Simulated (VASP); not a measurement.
These are LDA (Ceperley-Alder, Perdew-Zunger), VASP's LDA PAW potentials (set 64) (plane waves; VASP) values and carry that method's errors.

Input for VASP

**KPOINTS**
```
Regular mesh
0
G
 5 5 3
0 0 0
```

INCAR:
```
LMAXMIX = 4   ! l cut-off of mixed one-centre charges
SIGMA = 0.05   ! width (eV)
NELM = 100
IBRION = 2   ! conjugate gradients
LWAVE = .FALSE.
LASPH = .TRUE.   ! aspherical one-centre terms
SYSTEM = PbI2
LCHARG = .FALSE.
ISIF = 3
EDIFF = 1E-6
ENCUT = 480   ! plane-wave cut-off (eV)
PREC = Accurate
LREAL = .FALSE.
NSW = 60   ! most ionic steps
ALGO = Normal   ! blocked Davidson
ISMEAR = 0
EDIFFG = -0.02
```

### POSCAR
```
PbI2
1.0
  4.4625166163   0.0000000000   0.0000000000
 -2.2312583082   3.8646529032   0.0000000000
  0.0000000000   0.0000000000   6.8476556731
Pb I
1 2
Direct
  0.0000000000   1.0000000000   0.0000000000
  0.3333330000   0.6666670000   0.2733309327
  0.6666670000   0.3333330000   0.7266690673
```

POTCAR, in this order: Pb_d I (LDA.64 set). Program: vasp_std.

What VASP printed:

File OSZICAR:
```
       N       E                     dE             d eps       ncg     rms          rms(c)
DAV:   1     0.228924631855E+03    0.22892E+03   -0.11464E+04   432   0.131E+03
DAV:   2     0.133159702784E+02   -0.21561E+03   -0.21101E+03   484   0.326E+02
DAV:   3    -0.940210516444E+01   -0.22718E+02   -0.22513E+02   566   0.111E+02
DAV:   4    -0.101846519482E+02   -0.78255E+00   -0.78048E+00   586   0.240E+01
DAV:   5    -0.101986858029E+02   -0.14034E-01   -0.14032E-01   520   0.286E+00    0.405E+00
DAV:   6    -0.100588429567E+02    0.13984E+00   -0.34588E-01   544   0.457E+00    0.270E+00
DAV:   7    -0.100489385254E+02    0.99044E-02   -0.13371E-01   548   0.203E+00    0.916E-01
DAV:   8    -0.100472836939E+02    0.16548E-02   -0.20089E-02   502   0.130E+00    0.196E-01
DAV:   9    -0.100472764702E+02    0.72237E-05   -0.18971E-03   476   0.344E-01    0.677E-02
DAV:  10    -0.100472805629E+02   -0.40927E-05   -0.16235E-04   514   0.107E-01    0.239E-02
DAV:  11    -0.100472845687E+02   -0.40058E-05   -0.22738E-05   540   0.284E-02    0.723E-03
DAV:  12    -0.100472832684E+02    0.13003E-05   -0.81709E-06   476   0.220E-02    0.245E-03
DAV:  13    -0.100472833223E+02   -0.53889E-07   -0.50314E-07   236   0.494E-03
   1 F= -.10047283E+02 E0= -.10047283E+02  d E =-.100473E+02
       N       E                     dE             d eps       ncg     rms          rms(c)
DAV:   1    -0.100478333491E+02   -0.55008E-03   -0.21407E-02   450   0.141E+00    0.102E-01
DAV:   2    -0.100475505891E+02    0.28276E-03   -0.84811E-04   506   0.353E-01    0.529E-02
DAV:   3    -0.100474368729E+02    0.11372E-03   -0.29505E-04   526   0.233E-01    0.193E-02
DAV:   4    -0.100474330363E+02    0.38366E-05   -0.24436E-05   558   0.516E-02    0.710E-03
DAV:   5    -0.100474322144E+02    0.82190E-06   -0.20432E-06   370   0.201E-02
   2 F= -.10047432E+02 E0= -.10047432E+02  d E =-.148892E-03
       N       E                     dE             d eps       ncg     rms          rms(c)
DAV:   1    -0.100513145850E+02   -0.38815E-02   -0.19349E-01   450   0.422E+00    0.306E-01
DAV:   2    -0.100487642601E+02    0.25503E-02   -0.77240E-03   504   0.103E+00    0.159E-01
DAV:   3    -0.100477416608E+02    0.10226E-02   -0.26242E-03   526   0.671E-01    0.585E-02
DAV:   4    -0.100477044416E+02    0.37219E-04   -0.19592E-04   516   0.153E-01    0.214E-02
DAV:   5    -0.100476978317E+02    0.66099E-05   -0.24933E-05   590   0.592E-02    0.128E-02
DAV:   6    -0.100476979484E+02   -0.11668E-06   -0.32075E-06   362   0.173E-02
   3 F= -.10047698E+02 E0= -.10047698E+02  d E =-.414626E-03
       N       E                     dE             d eps       ncg     rms          rms(c)
DAV:   1    -0.100481503503E+02   -0.45252E-03   -0.19335E-02   448   0.138E+00    0.106E-01
DAV:   2    -0.100479080993E+02    0.24225E-03   -0.92965E-04   462   0.331E-01    0.522E-02
DAV:   3    -0.100478304897E+02    0.77610E-04   -0.16277E-04   534   0.154E-01    0.225E-02
DAV:   4    -0.100478205730E+02    0.99167E-05   -0.20657E-05   614   0.554E-02    0.103E-02
DAV:   5    -0.100478193854E+02    0.11876E-05   -0.17200E-06   360   0.217E-02    0.381E-03
DAV:   6    -0.100478194464E+02   -0.61008E-07   -0.16410E-06   296   0.123E-02
   4 F= -.10047819E+02 E0= -.10047819E+02  d E =-.121498E-03
```

File OUTCAR:
```
------------------------ aborting loop because EDIFF is reached ----------------------------------------
  FORCE on cell =-STRESS in cart. coord.  units (eV):
  Direction    XX          YY          ZZ          XY          YZ          ZX
  --------------------------------------------------------------------------------------
  Total        0.0227948      0.0227948     -0.0065748     -0.0000000      0.0000000      0.0000000
  in kB        0.3101068      0.3101069     -0.0894450     -0.0000000      0.0000000      0.0000000
  external PRESSURE =       0.1769229 kB  Pullay stress =       0.0000000 kB
  volume of cell :      117.77
      direct lattice vectors                 reciprocal lattice vectors
     4.471064827 -0.000000000 -0.000000000     0.223660367  0.129130368 -0.000000000
    -2.235532414  3.872055872  0.000000000     0.000000000  0.258260736 -0.000000000
     0.000000000  0.000000000  6.802711736     0.000000000 -0.000000000  0.147000202
  FREE ENERGIE OF THE ION-ELECTRON SYSTEM (eV)
  ---------------------------------------------------
  free  energy   TOTEN  =       -10.0478194464 eV

  energy  without entropy=      -10.0478194464  energy(sigma->0) =      -10.04781945

 reached required accuracy - stopping structural energy minimisation
```
(Selected blocks of OUTCAR.)

**CONTCAR**
```
PbI2
   1.00000000000000
     4.4710648272795659   -0.0000000000001106   -0.0000000000000000
    -2.2355324136899744    3.8720558719203280    0.0000000000000000
     0.0000000000000000    0.0000000000000000    6.8027117362749330
  Pb              I
     1     2
Direct
     0.0000000000000000    1.0000000000000000    0.0000000000000000
     0.3333330000000032    0.6666669999999968    0.2739376842060660
     0.6666669999999968    0.3333330000000032    0.7260623157939340
```

File OUTCAR:
```
 val. band max:        3.1083270232   @ k =   0.0000   0.0000   0.3333

 cond. band min:       5.2705233232   @ k =   0.0000   0.0000   0.3333


 Fermi energy:         3.3820313025

 k-point     1 :       0.0000    0.0000    0.0000
  band No.  band energies     occupation
      1     -12.9759      2.00000
      2     -12.9759      2.00000
      3     -12.9499      2.00000
      4     -12.9426      2.00000
      5     -12.9426      2.00000
      6      -9.4000      2.00000
      7      -8.5165      2.00000
      8      -3.9982      2.00000
      9       1.8218      2.00000
     10       2.0769      2.00000
     11       2.0769      2.00000
     12       2.1180      2.00000
     13       2.1180      2.00000
     14       2.3577      2.00000
     15       5.5052      0.00000
     16       6.4370      0.00000
     17       6.4370      0.00000
     18       9.5254      0.00000

 k-point     2 :       0.2000    0.0000    0.0000
  band No.  band energies     occupation
      1     -12.9936      2.00000
      2     -12.9707      2.00000
      3     -12.9480      2.00000
      4     -12.9426      2.00000
      5     -12.9396      2.00000
      6      -9.2021      2.00000
      7      -8.4300      2.00000
      8      -4.0803      2.00000
      9       0.4664      2.00000
     10       1.1482      2.00000
     11       1.4376      2.00000
     12       2.3865      2.00000
     13       2.4534      2.00000
     14       2.9513      2.00000
     15       5.8064      0.00000
     16       6.4589      0.00000
     17       6.6072      0.00000
     18       8.9798      0.00000

 k-point     3 :       0.4000   -0.0000    0.0000
  band No.  band energies     occupation
      1     -13.0237      2.00000
      2     -12.9668      2.00000
      3     -12.9530      2.00000
      4     -12.9323      2.00000
      5     -12.9301      2.00000
      6      -8.7657      2.00000
      7      -8.3545      2.00000
      8      -4.3756      2.00000
      9      -0.0230      2.00000
...
```

Unless said otherwise, spin-orbit coupling is left out, though it shifts the bands of the heavy elements here.

The compound is PbI2 in the 1T layered structure. This run relaxes it. Symmetry was kept, so distortions that lower it aren't found. The start is the result of an earlier pass.
